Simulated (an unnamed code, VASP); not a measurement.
## WO2 in two plane-wave programs

Aim: how closely do two programs agree when they are given the same cell, functional and k mesh? The cell is taken from a series of runs on this material, whose earlier steps may have relaxed, scaled, displaced or heated it; both programs get it as it stands.

Method: plane waves, with VASP 6.6.1 beside it; LDA, in the unnamed code.

## Step 1: The starting structure

The cell holds 3 atoms: 1 W and 2 O. Cell: a = 2.855 Å, b = 2.791 Å, c = 28.308 Å, α = 90.0°, β = 90.0°, γ = 120.8°. Vacuum lies along c.

## Step 2: unnamed code: zone-centre phonons, LDA

The unnamed code runs on its PAW soft_1 files.

Second derivatives magnify differences that forces hide, and they need a tight electronic threshold.

input.yaml

```yaml
crystal:
  lattice:
    - [2.8545574223, 0.0, 0.0]
    - [-1.4272787112, 2.3979556668, 0.0]
    - [0.0, 0.0, 28.308]
  atoms:
    - { symbol: W, position: [0.0, 0.0, 0.3532570298] }
    - { symbol: O, position: [0.3410842675, 0.6821685349, 0.3959054202] }
    - { symbol: O, position: [0.6589157325, 0.3178314651, 0.3106086394] }
  periodic: [true, true, false]
kpoints:
  mp_grid: { grid: [18, 18, 1] }
hamiltonian:
  xc: lda
  pseudopotentials: { kind: paw, paw: { folder: soft_1 }, xc_functional: pbe }
scf:
  occupations: { method: methfessel_paxton, width: 0.2 }
output:
  eigenvalues: true
phonons:
  method: dfpt
```

The run is started by

```console
dft run input.yaml --threads 4 --pin off --max-ram 16384MiB --backend cpu --events-out ev --progress --plain --runs-dir out
```

Numbers of over 12 decimals in the logs are rounded to 6 here.

The program printed:

```text
Warning: crystal.symmetry: narrowed to the stabiliser of the run's FFT grids — unitary ops 4 → 2. A phonons.method: dfpt run fills in the rows of the dynamical matrix that it does not solve by its symmetry operations, which is exact only for operations that map its FFT grids onto themselves: filled in by any other, the frequencies could depend on the order in which like atoms are typed, or, by more than the grids' own error, on where the crystal sits among the grids' points. Excluded: 2 operations. The run can therefore solve more perturbations, solve them on more k-points, or both, and cost more. [rest of the remark cut]
Engine: dft, x86_64-unknown-linux-gnu
Pseudopotentials: kind: paw
Pseudopotential: W, paw, valence charge 14, recommended cutoff 420 eV (normal), soft_1/W.paw
Pseudopotential: O, paw, valence charge 6, recommended cutoff 420 eV (normal), soft_1/O.paw
Functional definition: SPW92
  exchange = slater_x
  correlation = pw_c
Crystal: 3 atoms, lattice volume = 193.771 Å³
Basis set: ecut = 420 eV, 3799 PW (Γ), exchange–correlation on 40×40×384 points (8 copies of the dense FFT grid, shifted against one another)
Bands: 17, of which v1, the nominal top of the filled ones, is band 13 counted from 1 (12 counted from 0)
Symmetry: 4 space group operations
k-points: 91 of 324 (irreducible under 2 space group operations, time reversal used)
Non-local potential: W, projectors of the file, l = 0: 3, l = 1: 2, l = 2: 2, l = 3: 1
Non-local potential: O, projectors of the file, l = 0: 2, l = 1: 2, l = 2: 1
PAW form: soft (Blöchl's): semilocal exchange-correlation on the pseudo side does not see the compensation charge
PAW frozen core: W, regenerated for the run's functional, and the local potential with it (the file was generated under x = pbe(κ = 0.804, μ = 0.219515), c = pbe(β = 0.066725))
PAW frozen core: O, regenerated for the run's functional, and the local potential with it (the file was generated under x = pbe(κ = 0.804, μ = 0.219515), c = pbe(β = 0.066725))
PAW one-centre angular grid: W, 590 points (default); XC on 64 Gauss nodes
PAW one-centre angular grid: O, 110 points (default); XC on 64 Gauss nodes
Initial density: superposition of atomic densities (neutral atoms: chi_scale 0, normalization atom)
Initial wavefunctions: pseudopotential atomic-orbital guess
Functional: x = slater, c = lda
SCF iter   1: F=—  HF=-11243.251873 eV  |F-HF|=—  |Δ(HF+E_count)|=         —  Δρ=6.84e-2  dr2=9.80e0  ethr=3.10e-3  ⟨swp⟩=11.9  Hψ=13477  notcnv=0
preconditioner: auto → LDOS  [metal: Δε(μ)=0.009 eV  Ē_g=13.460 eV  σ=0.200 eV  W_gap=0.04  n_scr=16 (ndim 8)  ℏωp=11.3 eV  f_vac=0.798  D(μ)=1.40/eV (n_scr^D=10)  β→1.0]
SCF iter   2: F=—  HF=-11241.194945 eV  |F-HF|=—  |Δ(HF+E_count)|=    2.06e0  S|Δr|=    0.00e0  Δρ=3.30e-2  dr2=9.47e-1  ethr=3.10e-3  ⟨swp⟩=4.8  Hψ=5960  notcnv=0
SCF iter   3: F=—  HF=-11240.972355 eV  |F-HF|=—  |Δ(HF+E_count)|=   2.23e-1  S|Δr|=    0.00e0  Δρ=8.82e-3  dr2=1.29e-1  ethr=3.10e-3  ⟨swp⟩=4.2  Hψ=4677  notcnv=0
SCF iter   4: F=—  HF=-11240.948693 eV  |F-HF|=—  |Δ(HF+E_count)|=   2.37e-2  S|Δr|=    0.00e0  Δρ=1.74e-3  dr2=5.58e-3  ethr=4.98e-4  ⟨swp⟩=3.3  Hψ=3242  notcnv=0
SCF iter   5: F=—  HF=-11240.948420 eV  |F-HF|=—  |Δ(HF+E_count)|=   2.73e-4  S|Δr|=    0.00e0  Δρ=1.65e-4  dr2=6.48e-5  ethr=2.15e-5  ⟨swp⟩=3.2  Hψ=3455  notcnv=0
SCF iter   6: F=—  HF=-11240.948460 eV  |F-HF|=—  |Δ(HF+E_count)|=   3.97e-5  S|Δr|=    0.00e0  Δρ=3.56e-5  dr2=7.59e-7  ethr=2.49e-7  ⟨swp⟩=4.0  Hψ=3907  notcnv=0
SCF iter   7: F=—  HF=-11240.948569 eV  |F-HF|=—  |Δ(HF+E_count)|=   1.09e-4  S|Δr|=    0.00e0  Δρ=5.66e-6  dr2=6.30e-8  ethr=2.92e-9  ⟨swp⟩=4.2  Hψ=4037  notcnv=0
SCF iter   8: F=—  HF=-11240.948569 eV  |F-HF|=—  |Δ(HF+E_count)|=   3.34e-7  S|Δr|=    0.00e0  Δρ=1.23e-6  dr2=2.78e-9  ethr=2.42e-10  ⟨swp⟩=3.5  Hψ=3397  notcnv=0
SCF iter   9: F=—  HF=-11240.948569 eV  |F-HF|=—  |Δ(HF+E_count)|=   3.34e-8  S|Δr|=    0.00e0  Δρ=1.67e-7  dr2=3.04e-11  ethr=1.07e-11  ⟨swp⟩=3.8  Hψ=3836  notcnv=0
SCF iter  10: F=-11240.948569 eV  HF=-11240.948569 eV  |F-HF|=6.00e-11  |Δ(HF+E_count)|=   1.67e-9  S|Δr|=    0.00e0  Δρ=3.54e-8  dr2=1.13e-12  ethr=1.00e-12  ⟨swp⟩=17.8  Hψ=15426  notcnv=0
SCF 1 converged in 10 iterations: F = -11240.948569 eV  dr2 = 1.13e-12
  greatest PAW one-centre occupation: 0.999 electrons in one spin orbital (limit 2), on the W atom at site 0 (counted from 0), in its partial waves of l = 0
DFPT response loops at Γ: preconditioner auto → none (partly filled bands, converged f_vac=0.810); β = 0.50; Broyden in place of MSR1
SCF converged after 10 iterations
Stability not checked: this state was not tested for a lower state beside it, because cold or Methfessel-Paxton smearing, or corrected tetrahedra, fill the levels in a way that the test cannot read (fill_not_monotonic; see scf.lower_state_search)
Free energy (F): -11240.948569 eV
Harris-Foulkes:  -11240.948569 eV  (|F-HF|=6.00e-11)
Internal energy: -11240.947609 eV  (E = F + TS)
E sigma→0 (E₀):  -11240.948329 eV
Entropy (-TS):   -0.000961 eV (-0.320 meV/atom)
Fermi energy:    -6.402171 eV
--- Per-component energies (eV) ---
  E_band       = -707.297695
  E_kinetic    = 759.285932
  E_local      = -54804.062024  (includes V_loc(G=0)·N_el)
  E_nonlocal   = 89.272732
  E_hartree    = 26957.689421
  E_xc         = -406.286993
  E_vxc        = -411.991962  (∫ρ·V_xc dr)
  E_paw        = -8627.377949  (= ΣΔE_a)
  E_vpaw       = -255.182945  (= ΣTr[D̂ρ^β])
  E_aug_tail   = 0.001755  (compensation charges beyond the density's cutoff)
  E_ewald      = 24790.052426
  E_core_change = 0.477092  (= ΣΔE_core)
  E_smearing   = -0.000961  (= −TS)
  E_closure    = -0.000000  (closes the sum)
  Σ components = -11240.948569   (vs F -11240.948569, Δ=0.00e0)
--- Band table (eV; the first three rows and the last of 91) ---
  k-point 0: bands = [... 9 lower, -10.8022, -9.8071, -9.6575, -7.1422, -6.5030, -5.8829, -2.3735, -1.8221]
  k-point 1: bands = [... 9 lower, -10.6646, -9.9185, -9.9029, -7.0071, -6.5307, -5.8881, -2.1785, -1.9567]
  k-point 2: bands = [... 9 lower, -10.5418, -10.3730, -10.1782, -6.6644, -6.6541, -5.8421, -2.2044, -1.6530]
  k-point 90: bands = [... 9 lower, -12.1409, -11.7408, -10.6485, -6.5444, -5.8077, -3.6835, -1.1400, -0.3658]
--- Phonons (Γ-DFPT): 9 representative perturbations + reference, on 91 of 324 k-points (Σ response iterations 46) ---
  ASR residual: 2.675e-5 → 0.000e0 eV/Å²; symmetrization residual: 6.130e-6 eV/Å²
  The last average, over the group as it would stand without the narrowing to the FFT grids, took up to 3.216e-6 eV/Å² of the zone centre's force constants
  ASR residual per site (eV/Å²): 2.68e-5 9.11e-6 6.78e-6
  Γ frequencies (cm⁻¹): 0.00 0.00 0.00 354.06 381.66 431.29 433.39 614.45 635.04
  non-analytic LO–TO correction: not included (Born effective charges unavailable; polar crystals: no LO–TO splitting at Γ)
```

It took 25 s on 4 threads of AMD EPYC 9R45 (Zen 5), shared host; peak memory 1.1 GiB.

(Continued in part 2 of 2.)

[Lines on the potential files, build, host, timing and source positions are cut from VASP's logs without a mark.]

[Logs are printed without paths, hosts, clocks, repeated set-up lines and the standing remarks that a program may print on its own settings, such as how far it seeks lower states.]

[Hosts, paths, dates, database ids (printed as entryN), source tags and the programs' standing remarks are cut or masked in the printed files.]

[VASP runs that did not converge can be left out without a line of their own.]
